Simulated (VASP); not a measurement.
These are PBE GGA with D3 dispersion (zero damping), VASP's PBE PAW potentials (set 64) (plane waves; VASP) values and carry that method's errors.

A VASP calculation is set up with these files.

### INCAR
```
SYSTEM = CuAu
LCHARG = .FALSE.
LWAVE = .FALSE.
EDIFF = 1E-7   ! SCF stop (eV)
SIGMA = 0.05
ENCUT = 520   ! plane-wave cut-off (eV)
ISMEAR = 0
PREC = Accurate
NELM = 100   ! most electronic steps
IVDW = 11
ICHARG = 11
LASPH = .TRUE.
LREAL = .FALSE.   ! projection in real space or not
LMAXMIX = 6   ! l cut-off of mixed one-centre charges
GGA = PE
ALGO = Normal   ! blocked Davidson
LORBIT = 11
```

KPOINTS:
```
k-points along high-symmetry lines
10
Line-mode
Reciprocal
  0.000000   0.000000   0.000000 ! GAMMA
  0.000000   0.500000   0.000000 ! X

  0.000000   0.500000   0.000000 ! X
  0.500000   0.500000   0.000000 ! M

  0.500000   0.500000   0.000000 ! M
  0.000000   0.000000   0.000000 ! GAMMA

  0.000000   0.000000   0.000000 ! GAMMA
  0.000000   0.000000   0.500000 ! Z

  0.000000   0.000000   0.500000 ! Z
  0.000000   0.500000   0.500000 ! R

  0.000000   0.500000   0.500000 ! R
  0.500000   0.500000   0.500000 ! A

  0.500000   0.500000   0.500000 ! A
  0.000000   0.000000   0.500000 ! Z

  0.000000   0.500000   0.000000 ! X
  0.000000   0.500000   0.500000 ! R

  0.500000   0.500000   0.000000 ! M
  0.500000   0.500000   0.500000 ! A
```

File POSCAR:
```
CuAu
1
    2.7616325373    -0.0000000000     0.0000000000
    0.0000000000     2.7616325373    -0.0000000000
    0.0000000000    -0.0000000000     3.7711466988
Cu Au
1 1
Direct
  0.0000000000   0.0000000000   0.0000000000
  0.5000000000   0.5000000000   0.5000000000
```

POTCAR, in this order: Cu Au (PBE.64 set). Program: vasp_std. Read from the step before: CHGCAR.

The resulting files:

### OUTCAR
```
 ion  position               nearest neighbor table
   1  0.000  0.000  0.000-   2 2.71   2 2.71   2 2.71   2 2.71   2 2.71   2 2.71   2 2.71   2 2.71
  LATTYP: Found a simple tetragonal cell.
 ALAT       =     2.7616325373
 C/A-ratio  =     1.3655497782
 Subroutine PRICEL returns:
 Original cell was already a primitive cell.
 Subroutine GETGRP returns: Found 16 space group operations
The static configuration has the point symmetry D_4h.
The dynamic configuration has the point symmetry D_4h.
 Subroutine INISYM returns: Found 16 space group operations
   k-points           NKPTS =     90   k-points in BZ     NKDIM =     90   number of bands    NBANDS=     15
   number of dos      NEDOS =    301   number of ions     NIONS =      2
   total plane-waves  NPLWV =  16128
   dimension x,y,z NGX =    24 NGY =   24 NGZ =   28
   dimension x,y,z NGXF=    48 NGYF=   48 NGZF=   56
   ions per type =               1   1
   PREC   = accura    normal or accurate (medium, high low for compatibility)
   ISTART =      0    job   : 0-new  1-cont  2-samecut
   ICHARG =     11    charge: 1-file 2-atom 10-const
   ISPIN  =      1    spin polarized calculation?
   LNONCOLLINEAR =      F non collinear calculations
   LSORBIT =      F    spin-orbit coupling
   INIWAV =      1    electr: 0-lowe 1-rand  2-diag
   ENCUT  =  520.0 eV  38.22 Ry    6.18 a.u.   5.13  5.13  7.01*2*pi/ulx,y,z
   NELM   =    100;   NELMIN=  2; NELMDL= -5     # of ELM steps
   EDIFF  = 0.1E-06   stopping-criterion for ELM
   LREAL  =      F    real-space projection
   NLSPLINE    = F    spline interpolate recip. space projectors
   LMAXMIX     =    6 max onsite mixed and CHGCAR
   VOSKOWN=      0    Vosko Wilk Nusair interpolation
   EDIFFG = 0.1E-05   stopping-criterion for IOM
   NSW    =      0    number of steps for IOM
   NBLOCK =      1;   KBLOCK =      1    inner block; outer block
   IBRION =     -1    ionic relax: 0-MD 1-quasi-New 2-CG
   NFREE  =      0    steps in history (QN), initial steepest desc. (CG)
   ISIF   =      2    stress and relaxation
   ISYM   =      2    0-nonsym 1-usesym 2-fastsym
   TEIN   =    0.0    initial temperature
   TEBEG  =    0.0;   TEEND  =   0.0 temperature during run
...
```

OSZICAR:
```
       N       E                     dE             d eps       ncg     rms          rms(c)
DAV:   1     0.134147535786E+03    0.13415E+03   -0.11625E+04  2780   0.214E+03
DAV:   2    -0.161733939795E+01   -0.13576E+03   -0.12814E+03  2805   0.336E+02
DAV:   3    -0.604954898731E+01   -0.44322E+01   -0.43985E+01  3233   0.713E+01
DAV:   4    -0.610085610056E+01   -0.51307E-01   -0.51283E-01  3418   0.654E+00
DAV:   5    -0.610250930138E+01   -0.16532E-02   -0.16529E-02  3870   0.123E+00
DAV:   6    -0.610254423302E+01   -0.34932E-04   -0.34932E-04  3544   0.112E-01
DAV:   7    -0.610254517204E+01   -0.93902E-06   -0.93922E-06  3828   0.156E-02
DAV:   8    -0.610254519555E+01   -0.23509E-07   -0.23872E-07  2613   0.140E-03
   1 F= -.75213721E+01 E0= -.75210923E+01  d E =-.559566E-03
```

File OUTCAR:
```
 val. band max:        8.7932129443   @ k =   0.0000   0.0000   0.1667

 cond. band min:       8.8603073813   @ k =   0.2778   0.5000   0.0000



 k-point     1 :       0.0000    0.0000    0.0000
  band No.  band energies     occupation
      1      -0.9837      2.00000
      2       2.1133      2.00000
      3       2.3048      2.00000
      4       4.8722      2.00000
      5       4.8722      2.00000
      6       5.9696      2.00000
      7       6.0439      2.00000
      8       6.6818      2.00000
      9       7.2210      2.00000
     10       7.4415      2.00000
     11       7.4415      2.00000
     12      10.4436      0.00000
     13      16.3145      0.00000
     14      19.5223      0.00000
     15      19.5223      0.00000

 k-point     2 :       0.0000    0.0556    0.0000
  band No.  band energies     occupation
      1      -0.9081      2.00000
      2       2.1551      2.00000
      3       2.3474      2.00000
      4       4.8185      2.00000
      5       4.8893      2.00000
      6       5.9832      2.00000
      7       6.0076      2.00000
      8       6.6811      2.00000
      9       7.1900      2.00000
     10       7.3001      2.00000
     11       7.4272      2.00000
     12      10.6886      0.00000
     13      16.2803      0.00000
     14      19.0192      0.00000
     15      19.6496      0.00000

 k-point     3 :       0.0000    0.1111    0.0000
  band No.  band energies     occupation
      1      -0.6858      2.00000
      2       2.2575      2.00000
      3       2.4936      2.00000
      4       4.6616      2.00000
      5       4.9399      2.00000
      6       5.9014      2.00000
      7       6.0189      2.00000
      8       6.6830      2.00000
      9       6.9888      2.00000
     10       7.1066      2.00000
     11       7.3849      2.00000
     12      11.3098      0.00000
     13      16.1144      0.00000
     14      17.9551      0.00000
     15      20.0210      0.00000

...
```

The density is held fixed in this step, so its total energy and stress have no physical meaning. Unless said otherwise, spin-orbit coupling is left out, though it shifts the bands of the heavy elements here.

The compound is CuAu in the L1_0 structure. It was relaxed first. It is a metal: the "val. band max" and "cond. band min" lines come only from the k-points sampled along the path, and the space between them is no band gap.
